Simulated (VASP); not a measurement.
OSZICAR of a VASP run on SnS₂ (1T layered):

### OSZICAR
```
...
DAV:  13    -0.118272538558E+02    0.15553E-06   -0.46694E-07  2689   0.665E-03
   1 F= 0.23028266E+01 E0= 0.23027656E+01  d E =0.230283E+01
       N       E                     dE             d eps       ncg     rms          rms(c)
DAV:   1    -0.175623871207E+02   -0.57351E+01   -0.18553E+02  3591   0.210E+02    0.262E+01
DAV:   2    -0.966378342291E+01    0.78986E+01   -0.15697E+01  3683   0.149E+02    0.835E+00
DAV:   3    -0.786053657514E+01    0.18032E+01   -0.35662E+00  3591   0.480E+01    0.263E+00
DAV:   4    -0.776241020086E+01    0.98126E-01   -0.49890E-01  4125   0.901E+00    0.142E+00
DAV:   5    -0.775039383567E+01    0.12016E-01   -0.30769E-02  3954   0.200E+00    0.519E-01
DAV:   6    -0.774783968904E+01    0.25541E-02   -0.36505E-03  4232   0.120E+00    0.111E-01
DAV:   7    -0.774785848739E+01   -0.18798E-04   -0.86125E-04  3660   0.354E-01    0.780E-02
DAV:   8    -0.774785011449E+01    0.83729E-05   -0.33997E-05  4166   0.115E-01    0.115E-02
DAV:   9    -0.774784905699E+01    0.10575E-05   -0.61228E-06  3680   0.355E-02    0.650E-03
DAV:  10    -0.774784894260E+01    0.11439E-06   -0.38919E-07  1646   0.740E-03
   2 F= 0.33866003E+01 E0= 0.33867090E+01  d E =0.108377E+01
       N       E                     dE             d eps       ncg     rms          rms(c)
DAV:   1    -0.157040014228E+02   -0.79562E+01   -0.13258E+02  3659   0.291E+02    0.157E+01
DAV:   2    -0.123802289891E+02    0.33238E+01   -0.74864E+00  3527   0.490E+01    0.685E+00
DAV:   3    -0.111707334868E+02    0.12095E+01   -0.30975E+00  3558   0.321E+01    0.120E+00
DAV:   4    -0.111636988756E+02    0.70346E-02   -0.22482E-01  2892   0.441E+00    0.687E-01
DAV:   5    -0.111488923955E+02    0.14806E-01   -0.10993E-02  4255   0.118E+00    0.292E-01
DAV:   6    -0.111459863838E+02    0.29060E-02   -0.23001E-03  3407   0.543E-01    0.786E-02
DAV:   7    -0.111459602484E+02    0.26135E-04   -0.12204E-04  3823   0.110E-01    0.357E-02
DAV:   8    -0.111459561317E+02    0.41167E-05   -0.31502E-05  3524   0.858E-02    0.141E-02
DAV:   9    -0.111459574777E+02   -0.13460E-05   -0.27913E-06  2674   0.205E-02    0.271E-03
DAV:  10    -0.111459588261E+02   -0.13484E-05   -0.84223E-07  1584   0.109E-02    0.119E-03
DAV:  11    -0.111459584999E+02    0.32613E-06   -0.19172E-07  1507   0.801E-03
   3 F= 0.21449845E+01 E0= 0.21448806E+01  d E =-.157842E+00
       N       E                     dE             d eps       ncg     rms          rms(c)
DAV:   1    -0.110997829468E+02    0.46176E-01   -0.52066E-02  3596   0.441E+00    0.339E-01
DAV:   2    -0.110981161235E+02    0.16668E-02   -0.30899E-03  3628   0.119E+00    0.143E-01
DAV:   3    -0.110976123579E+02    0.50377E-03   -0.12822E-03  3486   0.732E-01    0.307E-02
DAV:   4    -0.110976115202E+02    0.83765E-06   -0.83758E-05  2865   0.942E-02    0.163E-02
DAV:   5    -0.110976106301E+02    0.89009E-06   -0.51454E-06  4008   0.280E-02
   4 F= 0.21442585E+01 E0= 0.21441533E+01  d E =-.158568E+00
       N       E                     dE             d eps       ncg     rms          rms(c)
DAV:   1    -0.110805182347E+02    0.17093E-01   -0.65704E-03  3576   0.157E+00    0.120E-01
DAV:   2    -0.110803066056E+02    0.21163E-03   -0.38482E-04  3628   0.421E-01    0.505E-02
DAV:   3    -0.110802438428E+02    0.62763E-04   -0.16254E-04  3501   0.260E-01    0.109E-02
DAV:   4    -0.110802449281E+02   -0.10853E-05   -0.10584E-05  2868   0.336E-02    0.583E-03
DAV:   5    -0.110802458733E+02   -0.94513E-06   -0.40285E-07  1472   0.994E-03
   5 F= 0.21442496E+01 E0= 0.21441440E+01  d E =-.158577E+00
       N       E                     dE             d eps       ncg     rms          rms(c)
DAV:   1    -0.110077223673E+02    0.72523E-01   -0.16859E+00  2763   0.110E+01    0.872E-01
DAV:   2    -0.110089659387E+02   -0.12436E-02   -0.11332E-01  3662   0.288E+00    0.530E-01
DAV:   3    -0.110070403082E+02    0.19256E-02   -0.42410E-03  3360   0.105E+00    0.260E-01
DAV:   4    -0.110066494287E+02    0.39088E-03   -0.14325E-03  4104   0.594E-01    0.598E-02
DAV:   5    -0.110066542046E+02   -0.47759E-05   -0.12761E-04  3718   0.101E-01    0.375E-02
DAV:   6    -0.110066562321E+02   -0.20275E-05   -0.10321E-05  4339   0.638E-02    0.128E-02
DAV:   7    -0.110066573151E+02   -0.10831E-05   -0.43826E-06  2969   0.292E-02    0.266E-03
DAV:   8    -0.110066573206E+02   -0.54083E-08   -0.27135E-07  1552   0.558E-03
   6 F= 0.21242518E+01 E0= 0.21242282E+01  d E =-.199978E-01
       N       E                     dE             d eps       ncg     rms          rms(c)
DAV:   1    -0.109792417367E+02    0.27416E-01   -0.16024E-01  2766   0.340E+00    0.270E-01
DAV:   2    -0.109793124230E+02   -0.70686E-04   -0.10799E-02  3680   0.879E-01    0.184E-01
DAV:   3    -0.109791236633E+02    0.18876E-03   -0.38083E-04  3406   0.300E-01    0.960E-02
DAV:   4    -0.109790728660E+02    0.50797E-04   -0.16257E-04  4033   0.208E-01    0.184E-02
DAV:   5    -0.109790745589E+02   -0.16930E-05   -0.17033E-05  3636   0.381E-02    0.125E-02
DAV:   6    -0.109790753747E+02   -0.81573E-06   -0.72347E-07  1816   0.170E-02
   7 F= 0.21230439E+01 E0= 0.21231072E+01  d E =-.212057E-01
       N       E                     dE             d eps       ncg     rms          rms(c)
DAV:   1    -0.109766415108E+02    0.24330E-02   -0.11793E-03  2797   0.297E-01    0.221E-02
DAV:   2    -0.109766414869E+02    0.23965E-07   -0.79741E-05  3673   0.751E-02    0.162E-02
DAV:   3    -0.109766400010E+02    0.14858E-05   -0.25852E-06  2796   0.243E-02    0.917E-03
DAV:   4    -0.109766396436E+02    0.35745E-06   -0.10929E-06  1513   0.189E-02
   8 F= 0.21230363E+01 E0= 0.21231003E+01  d E =-.212133E-01
       N       E                     dE             d eps       ncg     rms          rms(c)
DAV:   1    -0.110120225749E+02   -0.35383E-01   -0.42193E-02  3487   0.320E+00    0.267E-01
DAV:   2    -0.110110611555E+02    0.96142E-03   -0.31157E-03  3508   0.864E-01    0.114E-01
DAV:   3    -0.110107390549E+02    0.32210E-03   -0.76502E-04  3591   0.503E-01    0.354E-02
DAV:   4    -0.110107182905E+02    0.20764E-04   -0.87664E-05  4125   0.104E-01    0.161E-02
DAV:   5    -0.110107121755E+02    0.61150E-05   -0.55565E-06  3700   0.388E-02    0.654E-03
DAV:   6    -0.110107104073E+02    0.17683E-05   -0.13915E-06  1550   0.142E-02    0.161E-03
DAV:   7    -0.110107101472E+02    0.26008E-06   -0.23765E-07  1432   0.748E-03
   9 F= 0.21229254E+01 E0= 0.21229909E+01  d E =-.110902E-03
       N       E                     dE             d eps       ncg     rms          rms(c)
DAV:   1    -0.110005676231E+02    0.10143E-01   -0.38422E-03  3471   0.961E-01    0.807E-02
DAV:   2    -0.110004788533E+02    0.88770E-04   -0.28515E-04  3511   0.262E-01    0.343E-02
DAV:   3    -0.110004503989E+02    0.28454E-04   -0.69171E-05  3564   0.152E-01    0.108E-02
DAV:   4    -0.110004502491E+02    0.14981E-06   -0.79775E-06  3501   0.318E-02
  10 F= 0.21228999E+01 E0= 0.21229649E+01  d E =-.136452E-03
       N       E                     dE             d eps       ncg     rms          rms(c)
DAV:   1    -0.109975477239E+02    0.29027E-02   -0.11297E-02  3121   0.874E-01    0.105E-01
DAV:   2    -0.109974135998E+02    0.13412E-03   -0.76273E-04  3550   0.378E-01    0.558E-02
DAV:   3    -0.109973574770E+02    0.56123E-04   -0.81172E-05  3866   0.136E-01    0.253E-02
DAV:   4    -0.109973479327E+02    0.95443E-05   -0.20964E-05  4011   0.699E-02    0.691E-03
DAV:   5    -0.109973477968E+02    0.13592E-06   -0.23033E-06  2226   0.201E-02
  11 F= 0.21227151E+01 E0= 0.21227824E+01  d E =-.184707E-03
       N       E                     dE             d eps       ncg     rms          rms(c)
DAV:   1    -0.109894348436E+02    0.79131E-02   -0.10190E-01  3147   0.263E+00    0.317E-01
DAV:   2    -0.109882195614E+02    0.12153E-02   -0.67019E-03  3537   0.111E+00    0.169E-01
DAV:   3    -0.109877059673E+02    0.51359E-03   -0.75007E-04  3941   0.413E-01    0.755E-02
DAV:   4    -0.109876177117E+02    0.88256E-04   -0.18443E-04  3977   0.212E-01    0.208E-02
DAV:   5    -0.109876171946E+02    0.51715E-06   -0.28944E-05  4249   0.603E-02    0.734E-03
DAV:   6    -0.109876172304E+02   -0.35799E-07   -0.24421E-06  2441   0.158E-02
  12 F= 0.21224042E+01 E0= 0.21224776E+01  d E =-.495673E-03
       N       E                     dE             d eps       ncg     rms          rms(c)
DAV:   1    -0.109850594953E+02    0.25577E-02   -0.72236E-03  3110   0.703E-01    0.841E-02
DAV:   2    -0.109849729865E+02    0.86509E-04   -0.47898E-04  3605   0.301E-01    0.450E-02
DAV:   3    -0.109849366480E+02    0.36338E-04   -0.52136E-05  3884   0.110E-01    0.202E-02
DAV:   4    -0.109849307310E+02    0.59170E-05   -0.13410E-05  3989   0.558E-02    0.558E-03
DAV:   5    -0.109849306228E+02    0.10820E-06   -0.11757E-06  1559   0.159E-02
  13 F= 0.21223805E+01 E0= 0.21224555E+01  d E =-.519309E-03
       N       E                     dE             d eps       ncg     rms          rms(c)
DAV:   1    -0.109924261559E+02   -0.74954E-02   -0.11195E-02  3107   0.975E-01    0.100E-01
DAV:   2    -0.109923509971E+02    0.75159E-04   -0.71430E-04  3348   0.296E-01    0.440E-02
DAV:   3    -0.109923107827E+02    0.40214E-04   -0.85249E-05  3656   0.133E-01    0.214E-02
DAV:   4    -0.109923025324E+02    0.82503E-05   -0.15320E-05  4096   0.588E-02    0.909E-03
DAV:   5    -0.109923005161E+02    0.20163E-05   -0.99216E-07  1775   0.237E-02    0.249E-03
DAV:   6    -0.109923002669E+02    0.24924E-06   -0.11282E-06  1509   0.132E-02
  14 F= 0.21223106E+01 E0= 0.21223807E+01  d E =-.699199E-04
```

Question: Which electronic solver shows in the log?

Answer: It is blocked Davidson (ALGO = Normal, or the opening steps of other solvers). The INCAR had ALGO = Normal.

Question: Can the final energy be trusted as converged?

Answer: The calculation finished and met its thresholds. It stopped with EDIFF = 1E-6, NELM = 100, NSW = 40 and EDIFFG = -0.02 after 14 ionic steps (PBE GGA, plane waves, VASP's PBE PAW potentials (set 64)). Energy and stress use the plane-wave basis of the starting cell. The relaxation has no dispersion term, which matters less here than at ambient pressure, since the external pressure holds the layers together.

The compound is SnS2 in the 1T layered structure. This run relaxes it under an external pressure of 45 GPa, so F and E0 in the log's ionic lines include the pressure–volume term, while the energies in the DAV lines don't. Symmetry was kept, so distortions that lower it aren't found.
